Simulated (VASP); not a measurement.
Output of a VASP run:

### OUTCAR
```
 ion  position               nearest neighbor table
   1  0.000  0.000  0.000-   4 2.91   5 2.91   4 2.91   5 2.91   4 2.91   5 2.91   2 3.46   3 3.46
                             2 3.46   3 3.46   3 3.46   2 3.46
   2  0.333  0.667  0.638-   4 2.57   4 2.57   4 2.57   5 2.74   3 3.07   3 3.07   3 3.07   1 3.46
                             1 3.46   1 3.46
   3  0.667  0.333  0.362-   5 2.57   5 2.57   5 2.57   4 2.74   2 3.07   2 3.07   2 3.07   1 3.46
                             1 3.46   1 3.46
   4  0.667  0.333  0.764-   2 2.57   2 2.57   2 2.57   3 2.74   1 2.91   1 2.91   1 2.91
   5  0.333  0.667  0.236-   3 2.57   3 2.57   3 2.57   2 2.74   1 2.91   1 2.91   1 2.91
  LATTYP: Found a hexagonal cell.
 ALAT       =     4.2021465472
 C/A-ratio  =     1.6249492050
 Subroutine PRICEL returns:
 Original cell was already a primitive cell.
 Subroutine GETGRP returns: Found 12 space group operations
The static configuration has the point symmetry D_3d.
The dynamic configuration has the point symmetry D_3d.
 Subroutine INISYM returns: Found 12 space group operations
 Subroutine IBZKPT returns following result:
 Found     28 irreducible k-points:

 Following reciprocal coordinates:
            Coordinates               Weight
  0.000000  0.000000  0.000000      1.000000
  0.142857  0.000000  0.000000      6.000000
  0.285714  0.000000  0.000000      6.000000
  0.428571  0.000000  0.000000      6.000000
  0.142857  0.142857  0.000000      6.000000
  0.285714  0.142857  0.000000     12.000000
  0.428571  0.142857  0.000000      6.000000
  0.285714  0.285714  0.000000      6.000000
  0.000000  0.000000  0.250000      2.000000
  0.142857  0.000000  0.250000      6.000000
  0.000000  0.142857  0.250000      6.000000
  0.285714  0.000000  0.250000      6.000000
  0.000000  0.285714  0.250000      6.000000
  0.428571  0.000000  0.250000      6.000000
  0.000000  0.428571  0.250000      6.000000
  0.142857  0.142857  0.250000     12.000000
  0.285714  0.142857  0.250000     12.000000
 -0.142857  0.428571  0.250000     12.000000
  0.428571  0.142857  0.250000     12.000000
  0.285714  0.285714  0.250000     12.000000
  0.000000  0.000000  0.500000      1.000000
  0.142857  0.000000  0.500000      6.000000
  0.285714  0.000000  0.500000      6.000000
  0.428571  0.000000  0.500000      6.000000
  0.142857  0.142857  0.500000      6.000000
  0.285714  0.142857  0.500000     12.000000
  0.428571  0.142857  0.500000      6.000000
  0.285714  0.285714  0.500000      6.000000
   k-points           NKPTS =     28   k-points in BZ     NKDIM =     28   number of bands    NBANDS=     26
   number of dos      NEDOS =    601   number of ions     NIONS =      5
   total plane-waves  NPLWV =  37632
   dimension x,y,z NGX =    28 NGY =   28 NGZ =   48
   dimension x,y,z NGXF=    56 NGYF=   56 NGZF=   96
   ions per type =               1   2   2
   PREC   = accura    normal or accurate (medium, high low for compatibility)
   ISTART =      0    job   : 0-new  1-cont  2-samecut
   ICHARG =      2    charge: 1-file 2-atom 10-const
   ISPIN  =      1    spin polarized calculation?
   LNONCOLLINEAR =      F non collinear calculations
   LSORBIT =      F    spin-orbit coupling
   INIWAV =      1    electr: 0-lowe 1-rand  2-diag
   ENCUT  =  400.0 eV  29.40 Ry    5.42 a.u.   6.85  6.85 11.14*2*pi/ulx,y,z
   NELM   =    100;   NELMIN=  2; NELMDL= -5     # of ELM steps
   EDIFF  = 0.1E-06   stopping-criterion for ELM
   LREAL  =      F    real-space projection
   NLSPLINE    = F    spline interpolate recip. space projectors
   LMAXMIX     =    4 max onsite mixed and CHGCAR
   VOSKOWN=      0    Vosko Wilk Nusair interpolation
   EDIFFG = 0.1E-05   stopping-criterion for IOM
   NSW    =      0    number of steps for IOM
   NBLOCK =      1;   KBLOCK =      1    inner block; outer block
   IBRION =     -1    ionic relax: 0-MD 1-quasi-New 2-CG
   NFREE  =      0    steps in history (QN), initial steepest desc. (CG)
   ISIF   =      2    stress and relaxation
   ISYM   =      2    0-nonsym 1-usesym 2-fastsym
   TEIN   =    0.0    initial temperature
   TEBEG  =    0.0;   TEEND  =   0.0 temperature during run
...
```

**OSZICAR**
```
       N       E                     dE             d eps       ncg     rms          rms(c)
DAV:   1     0.292986012697E+03    0.29299E+03   -0.19141E+04  1456   0.133E+03
DAV:   2    -0.405997161713E+01   -0.29705E+03   -0.29200E+03  1516   0.375E+02
DAV:   3    -0.217430491517E+02   -0.17683E+02   -0.17577E+02  2100   0.860E+01
DAV:   4    -0.221991918601E+02   -0.45614E+00   -0.45558E+00  2264   0.106E+01
DAV:   5    -0.222060764074E+02   -0.68845E-02   -0.68811E-02  2030   0.119E+00    0.106E+01
DAV:   6    -0.203832163930E+02    0.18229E+01   -0.70794E+00  1766   0.227E+01    0.927E+00
DAV:   7    -0.203647715350E+02    0.18445E-01   -0.12324E+00  1726   0.591E+00    0.510E+00
DAV:   8    -0.203454433337E+02    0.19328E-01   -0.11503E-01  1824   0.340E+00    0.716E-01
DAV:   9    -0.203412991199E+02    0.41442E-02   -0.24443E-02  1814   0.152E+00    0.119E-01
DAV:  10    -0.203412857239E+02    0.13396E-04   -0.18283E-03  1838   0.266E-01    0.592E-02
DAV:  11    -0.203412665014E+02    0.19222E-04   -0.17082E-04  2278   0.783E-02    0.294E-02
DAV:  12    -0.203412688125E+02   -0.23110E-05   -0.25346E-05  1748   0.315E-02    0.155E-02
DAV:  13    -0.203412690420E+02   -0.22958E-06   -0.21489E-06  1958   0.910E-03    0.705E-03
DAV:  14    -0.203412688539E+02    0.18814E-06   -0.85309E-07  1716   0.572E-03    0.271E-03
DAV:  15    -0.203412688689E+02   -0.15033E-07   -0.72938E-08   866   0.200E-03
   1 F= -.20341269E+02 E0= -.20341269E+02  d E =0.000000E+00
```

**OUTCAR**
```
------------------------ aborting loop because EDIFF is reached ----------------------------------------
  FORCE on cell =-STRESS in cart. coord.  units (eV):
  Direction    XX          YY          ZZ          XY          YZ          ZX
  --------------------------------------------------------------------------------------
  Total       -0.0154962     -0.0154962     -0.0382896     -0.0000000      0.0000000      0.0000000
  in kB       -0.2377669     -0.2377670     -0.5874996     -0.0000000      0.0000000      0.0000000
  external PRESSURE =      -0.3543445 kB  Pullay stress =       0.0000000 kB
  volume of cell :      104.42
      direct lattice vectors                 reciprocal lattice vectors
     4.202146547  0.000000000  0.000000000     0.237973614  0.137394112  0.000000000
    -2.101073274  3.639166127  0.000000000     0.000000000  0.274788225  0.000000000
     0.000000000  0.000000000  6.828274691     0.000000000  0.000000000  0.146449879
  FREE ENERGIE OF THE ION-ELECTRON SYSTEM (eV)
  ---------------------------------------------------
  free  energy   TOTEN  =       -20.3412688689 eV

  energy  without entropy=      -20.3412688689  energy(sigma->0) =      -20.34126887

 total charge

# of ion       s       p       d       tot
------------------------------------------
    1        2.034   5.842   0.297   8.173
    2        0.487   0.396   9.509  10.392
    3        0.487   0.396   9.509  10.392
    4        1.032   1.498   0.000   2.531
    5        1.032   1.498   0.000   2.531
--------------------------------------------------
tot          5.072   9.630  19.315  34.017

 Electric field gradients after diagonalization (V/A^2)
 (convention: |V_zz| > |V_xx| > |V_yy|)
----------------------------------------------------------------------
 ion       V_xx      V_yy      V_zz     asymmetry (V_yy - V_xx)/ V_zz
----------------------------------------------------------------------
   1      -3.047    -3.045     6.092       0.000
   2     -17.405   -17.400    34.805       0.000
   3     -17.405   -17.400    34.805       0.000
   4      -2.217    -2.216     4.433       0.000
   5      -2.217    -2.216     4.433       0.000
```
(Selected blocks of OUTCAR.)

### POSCAR
```
Ca(CdP)2
1
    4.2021465472    -0.0000000000     0.0000000000
   -2.1010732736     3.6391661275    -0.0000000000
    0.0000000000     0.0000000000     6.8282746912
Ca Cd P
1 2 2
Direct
  1.0000000000   0.0000000000   0.0000000000
  0.3333330000   0.6666670000   0.6383010945
  0.6666670000   0.3333330000   0.3616989055
  0.6666670000   0.3333330000   0.7635405556
  0.3333330000   0.6666670000   0.2364594444
```

**Question.** Write an INCAR and KPOINTS that could have produced this output.

**Answer.** One answer among several that fit: the input of the run itself, LDA (Ceperley-Alder, Perdew-Zunger), plane waves, VASP's LDA PAW potentials (set 64).

KPOINTS:
```
Regular mesh
0
Gamma
  7 7 4
0 0 0
```

**INCAR**
```
! general
SYSTEM  = Ca(CdP)2
PREC    = Accurate
ENCUT   = 400
LREAL   = .FALSE.
LASPH   = .TRUE.

! electronic loop
EDIFF   = 1E-7
NELM    = 100
ALGO    = Normal
LMAXMIX = 4

! smearing
ISMEAR  = -5

! ions
ISIF    = 2

! output
LWAVE   = .FALSE.
LCHARG  = .TRUE.
LORBIT  = 11
NEDOS   = 601

! other
LEFG    = .TRUE.
```

POTCAR, in this order: Ca_sv Cd P (LDA.64 set). Program: vasp_std.

The structure comes from a computed database's CaCd2P2 entry (P-3m1); how it stands against other phases isn't given here. It was relaxed first, which changed the volume by -7 %.
